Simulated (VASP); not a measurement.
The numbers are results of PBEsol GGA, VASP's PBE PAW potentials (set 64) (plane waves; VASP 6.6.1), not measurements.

A VASP calculation is set up with these files.

**INCAR**
```
SYSTEM = PtTe2
PREC = Accurate
ENCUT = 480
EDIFF = 1E-7
NELM = 100
ALGO = Normal
LREAL = .FALSE.
LASPH = .TRUE.
ISMEAR = 1
SIGMA = 0.1
GGA = PS
LMAXMIX = 6
LWAVE = .FALSE.
LCHARG = .FALSE.
ISIF = 2
IBRION = 2
NSW = 30
EDIFFG = -0.01
```

KPOINTS:
```
Regular mesh
0
G
  8 8 6
0 0 0
```

**POSCAR**
```
PtTe2
1
    1.9829892636    -3.4346377811     0.0000000000
    1.9829892636     3.4346377811     0.0000000000
    0.0000000000    -0.0000000000     5.0128866965
Te Pt
2 1
Direct
  0.3333330000   0.6666670000   0.2628340777
  0.6666670000   0.3333330000   0.7371659223
  0.0000000000   0.0000000000   0.0000000000
```

POTCAR, in this order: Te Pt (PBE.64 set). Program: vasp_std.

The run wrote:

### OSZICAR
```
       N       E                     dE             d eps       ncg     rms          rms(c)
DAV:   1     0.104869801685E+03    0.10487E+03   -0.90307E+03  1508   0.118E+03
DAV:   2    -0.115388983478E+02   -0.11641E+03   -0.11401E+03  1942   0.215E+02
DAV:   3    -0.156006064367E+02   -0.40617E+01   -0.40433E+01  1850   0.431E+01
DAV:   4    -0.156468504167E+02   -0.46244E-01   -0.46246E-01  1929   0.511E+00
DAV:   5    -0.156477107137E+02   -0.86030E-03   -0.86029E-03  1892   0.588E-01    0.155E+01
DAV:   6    -0.153130740615E+02    0.33464E+00   -0.26220E+00  1577   0.150E+01    0.102E+01
DAV:   7    -0.152099277577E+02    0.10315E+00   -0.63654E-01  1549   0.823E+00    0.412E+00
DAV:   8    -0.151765104033E+02    0.33417E-01   -0.74688E-02  1619   0.256E+00    0.988E-01
DAV:   9    -0.151747748121E+02    0.17356E-02   -0.10033E-02  1738   0.884E-01    0.386E-01
DAV:  10    -0.151747834552E+02   -0.86431E-05   -0.10187E-03  1745   0.258E-01    0.809E-02
DAV:  11    -0.151747658988E+02    0.17556E-04   -0.13889E-04  1710   0.108E-01    0.344E-02
DAV:  12    -0.151747640452E+02    0.18536E-05   -0.11863E-05  1710   0.297E-02    0.300E-02
DAV:  13    -0.151747633277E+02    0.71747E-06   -0.20453E-06  1745   0.108E-02    0.494E-03
DAV:  14    -0.151747630464E+02    0.28129E-06   -0.11753E-06  1605   0.979E-03    0.102E-03
DAV:  15    -0.151747630589E+02   -0.12515E-07   -0.53956E-08   827   0.189E-03
   1 F= -.15174763E+02 E0= -.15174735E+02  d E =-.151748E+02
       N       E                     dE             d eps       ncg     rms          rms(c)
DAV:   1    -0.151987312479E+02   -0.23968E-01   -0.89978E-01  1521   0.551E+00    0.544E-01
DAV:   2    -0.152006173859E+02   -0.18861E-02   -0.29934E-02  1850   0.114E+00    0.314E-01
DAV:   3    -0.152005298690E+02    0.87517E-04   -0.13973E-03  1654   0.356E-01    0.193E-01
DAV:   4    -0.152004820646E+02    0.47804E-04   -0.12776E-04  1815   0.120E-01    0.999E-02
DAV:   5    -0.152004752017E+02    0.68629E-05   -0.35696E-05  1904   0.432E-02    0.218E-02
DAV:   6    -0.152004743287E+02    0.87293E-06   -0.31665E-06  1605   0.157E-02    0.163E-02
DAV:   7    -0.152004742209E+02    0.10784E-06   -0.51557E-07  1633   0.482E-03    0.260E-03
DAV:   8    -0.152004741418E+02    0.79045E-07   -0.11274E-07   799   0.333E-03
   2 F= -.15200474E+02 E0= -.15200415E+02  d E =-.257111E-01
       N       E                     dE             d eps       ncg     rms          rms(c)
DAV:   1    -0.152032779819E+02   -0.28038E-02   -0.24313E-01  1521   0.287E+00    0.270E-01
DAV:   2    -0.152037999606E+02   -0.52198E-03   -0.82338E-03  1857   0.602E-01    0.161E-01
DAV:   3    -0.152037760535E+02    0.23907E-04   -0.36659E-04  1619   0.182E-01    0.104E-01
DAV:   4    -0.152037635867E+02    0.12467E-04   -0.29283E-05  1864   0.570E-02    0.520E-02
DAV:   5    -0.152037605563E+02    0.30304E-05   -0.86272E-06  1898   0.220E-02    0.988E-03
DAV:   6    -0.152037603548E+02    0.20152E-06   -0.82105E-07  1619   0.793E-03    0.765E-03
DAV:   7    -0.152037603080E+02    0.46762E-07   -0.10928E-07   792   0.234E-03
   3 F= -.15203760E+02 E0= -.15203930E+02  d E =-.289972E-01
```

File OUTCAR:
```
------------------------ aborting loop because EDIFF is reached ----------------------------------------
  FORCE on cell =-STRESS in cart. coord.  units (eV):
  Direction    XX          YY          ZZ          XY          YZ          ZX
  --------------------------------------------------------------------------------------
  Total        2.5780416      2.5780410      1.7517126      0.0000000     -0.0000000      0.0000000
  in kB       60.4896826     60.4896694     41.1011770      0.0000000     -0.0000000      0.0000000
  external PRESSURE =      54.0268430 kB  Pullay stress =       0.0000000 kB
  volume of cell :       68.28
      direct lattice vectors                 reciprocal lattice vectors
     1.982989264 -3.434637781  0.000000000     0.252144583 -0.145575758  0.000000000
     1.982989264  3.434637781  0.000000000     0.252144583  0.145575758  0.000000000
     0.000000000  0.000000000  5.012886696     0.000000000  0.000000000  0.199485857
  FREE ENERGIE OF THE ION-ELECTRON SYSTEM (eV)
  ---------------------------------------------------
  free  energy   TOTEN  =       -15.2037603080 eV

  energy  without entropy=      -15.2042682492  energy(sigma->0) =      -15.20392962

 reached required accuracy - stopping structural energy minimisation
```
(Selected blocks of OUTCAR.)

**CONTCAR**
```
PtTe2
   1.00000000000000
     1.9829892635999999   -3.4346377811000002    0.0000000000000000
     1.9829892635999999    3.4346377811000002    0.0000000000000000
     0.0000000000000000    0.0000000000000000    5.0128866964999999
  Te              Pt
     2     1
Direct
     0.3333330000000032    0.6666669999999968    0.2720607563402094
     0.6666669999999968    0.3333330000000032    0.7279392436597906
     0.0000000000000000    0.0000000000000000    0.0000000000000000
```

The compound is PtTe2 in the 1T layered structure. This cell was strained or had an atom moved on purpose. Symmetry was kept, so distortions that lower it aren't found.
